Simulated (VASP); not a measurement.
# NdS (Pm-3m) in VASP: a series of runs, part 2 of 2

VASP 6.6.1. The steps go on from the part before.

### Step 3. Single point, LDA+U, collinear spin, ferromagnetic start

The input, INCAR:

```
SYSTEM = NdS
  PREC = Accurate
  ENCUT = 600
  EDIFF = 1E-6
  ISMEAR = 0
  SIGMA = 0.05
  LREAL = .FALSE.
  LASPH = .TRUE.
  NELM = 200
  ALGO = Normal
  ISIF = 2
  LWAVE = .FALSE.
  LCHARG = .FALSE.
  ISPIN = 2
  MAGMOM = 0.75 0
  LORBIT = 11
  NUPDOWN = 0.75
  LMAXMIX = 6
  LDAU = .TRUE.
  LDAUTYPE = 2
  LDAUL = 3 -1
  LDAUU = 3 0
  LDAUJ = 0 0
  LDAUPRINT = 1
  GGA = CA
  NBANDS = 21
  GGA_COMPAT = .FALSE.
```

The input, KPOINTS:

```
Automatic mesh
0
G
  6 6 6
  0 0 0
```

The input, POSCAR:

```
NdS
1.0
    3.3950121400      0.0000000000      0.0000000000
    0.0000000000      3.3950121400      0.0000000000
    0.0000000000      0.0000000000      3.3950121400
Nd S
1 1
Direct
    0.0000000000      0.0000000000      0.0000000000
    0.5000000000      0.5000000000      0.5000000000
```

Potentials or basis: VASP PAW PBE potentials, release 64 (Nd, S).

On the command line:

```
cat potpaw_PBE.64/Nd/POTCAR potpaw_PBE.64/S/POTCAR > POTCAR
mpirun -np 1 vasp_std > vasp.out
```

OUTCAR:

```text
SYSTEM = NdS
   PREC = Accurate
   ENCUT = 600
   EDIFF = 1E-6
   ISMEAR = 0
   LREAL = .FALSE.
   LASPH = .TRUE.
   NELM = 200
   ISIF = 2
   ISPIN = 2
   LORBIT = 11
   NUPDOWN = 0.75
   GGA = CA

 ion  position               nearest neighbor table
   1  0.000  0.000  0.000-   2 2.94   2 2.94   2 2.94   2 2.94   2 2.94   2 2.94   2 2.94   2 2.94

   2  0.500  0.500  0.500-   1 2.94   1 2.94   1 2.94   1 2.94   1 2.94   1 2.94   1 2.94   1 2.94

  LATTYP: Found a simple cubic cell.
 ALAT       =     3.3950121400

  Lattice vectors:

 A1 = (   3.3950121400,   0.0000000000,   0.0000000000)
 A2 = (   0.0000000000,   3.3950121400,   0.0000000000)
 A3 = (   0.0000000000,   0.0000000000,   3.3950121400)

Analysis of symmetry for initial positions (statically):
=====================================================================
 Subroutine PRICEL returns:
 Original cell was already a primitive cell.

 Routine SETGRP: Setting up the symmetry group for a
 simple cubic supercell.

 Subroutine GETGRP returns: Found 48 space group operations
 (whereof 48 operations were pure point group operations)
 out of a pool of 48 trial point group operations.

The static configuration has the point symmetry O_h .

Analysis of symmetry for dynamics (positions and initial velocities):
=====================================================================
 Subroutine PRICEL returns:
 Original cell was already a primitive cell.

 Routine SETGRP: Setting up the symmetry group for a
 simple cubic supercell.

 Subroutine GETGRP returns: Found 48 space group operations
 (whereof 48 operations were pure point group operations)
 out of a pool of 48 trial point group operations.

The dynamic configuration has the point symmetry O_h .

Analysis of structural, dynamic, and magnetic symmetry:
[... 192 lines left out ...]
 Free energy of the ion-electron system (eV)
  ---------------------------------------------------
  ext. energy  EPLUGINS =         0.00000000
  ---------------------------------------------------
  free energy    TOTEN  =       -12.71256028 eV

  energy without entropy =      -12.70676552  energy(sigma->0) =      -12.70966290

 E-fermi :   8.5209     XC(G=0): -11.7000

 val. band max:        8.4502151200   @ k =   0.5000   0.5000   0.1667
 cond. band min:       7.2173364792   @ k =   0.3333   0.1667   0.1667
 fundamental gap:     -1.2328786408
 Fermi energy:         7.2044091749

 spin component 1

 k-point     1 :       0.0000    0.0000    0.0000
  band No.  band energies     occupation
      1     -29.1382      1.00000
      2     -10.0066      1.00000
      3     -10.0066      1.00000
      4     -10.0066      1.00000
      5      -6.2204      1.00000
      6       5.5620      1.00000
[... 469 lines left out ...]
     20      15.3237      0.00000
     21      15.3237      0.00000
 Fermi energy:         8.5208519911

 spin component 2

 k-point     1 :       0.0000    0.0000    0.0000
  band No.  band energies     occupation
      1     -28.7348      1.00000
      2      -9.7439      1.00000
      3      -9.7439      1.00000
      4      -9.7439      1.00000
      5      -6.3011      1.00000
      6       5.8214      1.00000
[... 469 lines left out ...]
     20      15.2722      0.00000
     21      15.2723      0.00000

------------------------ aborting loop because EDIFF is reached ----------------------------------------

  FORCE on cell =-STRESS in cart. coord.  units (eV):
  Direction    XX          YY          ZZ          XY          YZ          ZX
  --------------------------------------------------------------------------------------
  -------------------------------------------------------------------------------------
  Total        0.8746837      0.8746837      0.8746837      0.0000000     -0.0000000      0.0000000
  in kB       35.8127460     35.8127460     35.8127460      0.0000000     -0.0000000      0.0000000
  external PRESSURE =      35.8127460 kB  Pullay stress =       0.0000000 kB

 VOLUME and BASIS-vectors are now :
 -----------------------------------------------------------------------------
  energy-cutoff  :      600.00
  volume of cell :       39.13
      direct lattice vectors                 reciprocal lattice vectors
     3.395012140  0.000000000  0.000000000     0.294549757  0.000000000  0.000000000
     0.000000000  3.395012140  0.000000000     0.000000000  0.294549757  0.000000000
     0.000000000  0.000000000  3.395012140     0.000000000  0.000000000  0.294549757

 POSITION                                       TOTAL-FORCE (eV/Angst)
 -----------------------------------------------------------------------------------
      0.00000      0.00000      0.00000         0.000000      0.000000      0.000000
      1.69751      1.69751      1.69751         0.000000      0.000000      0.000000
 -----------------------------------------------------------------------------------
    total drift:                               -0.000000      0.000000      0.000000

  FREE ENERGIE OF THE ION-ELECTRON SYSTEM (eV)
  ---------------------------------------------------
  free  energy   TOTEN  =       -12.7125602843 eV

  energy  without entropy=      -12.7067655186  energy(sigma->0) =      -12.70966290

 total charge

# of ion       s       p       d       f       tot
--------------------------------------------------
    1        1.969   5.337   0.639   3.216  11.161
    2        1.313   2.426   0.000   0.000   3.739
--------------------------------------------------
tot          3.282   7.764   0.639   3.216  14.901

 magnetization (x)

# of ion       s       p       d       f       tot
--------------------------------------------------
    1       -0.007  -0.040  -0.168   1.168   0.953
    2       -0.003  -0.044   0.000   0.000  -0.047
--------------------------------------------------
tot         -0.010  -0.084  -0.168   1.168   0.906
```

OSZICAR:

```text
N       E                     dE             d eps       ncg     rms          rms(c)
DAV:   1     0.135269265303E+03    0.13527E+03   -0.86712E+03  2316   0.274E+03
DAV:   2     0.138228783213E+01   -0.13389E+03   -0.11893E+03  2641   0.328E+02
DAV:   3    -0.135133818697E+02   -0.14896E+02   -0.14237E+02  2732   0.133E+02
[... 12 lines left out ...]
DAV:  16    -0.127125512740E+02    0.27314E-04   -0.21009E-04  2495   0.250E-01    0.371E-02
DAV:  17    -0.127125645261E+02   -0.13252E-04   -0.48528E-05  2997   0.627E-02    0.225E-02
DAV:  18    -0.127125598560E+02    0.46700E-05   -0.11334E-05  2390   0.672E-02    0.145E-02
DAV:  19    -0.127125608919E+02   -0.10359E-05   -0.71183E-07  1400   0.144E-02    0.149E-02
DAV:  20    -0.127125602843E+02    0.60757E-06   -0.11897E-06  1168   0.216E-02
   1 F= -.12712560E+02 E0= -.12709663E+02  d E =-.579477E-02  mag=     0.7500
```

Run time: 29 s. Hardware: 1 thread of Intel Xeon 8481C, shared host; peak memory 0.18 GiB.

Results:

```yaml
Free_energy: -12.7126 eV
Pressure: 3.6 GPa
Net_moment: 0.75 μB per cell
Site_moments: Nd +0.95; S -0.05 μB
Valence_electrons_inside_the_program's_atomic_spheres: Nd 11.16; S 3.74
```

Eigenvalues of the final occupation matrices:
```csv
site,spin,trace,eigenvalues
site 1 f,1,2.20,0.00 0.00 0.01 0.02 0.72 0.72 0.72
site 1 f,2,1.03,0.00 0.00 0.00 0.01 0.01 0.01 0.97
```

Caveat: the magnetic or orbital state may not be the lowest; the cell stands under pressure; the PAW data sets were made with another functional, which shifts forces and pressure a little; spin-orbit coupling is left out, which moves the levels of the heavy elements; the total moment is fixed, so each spin has its own Fermi level and the state may be an excited one.
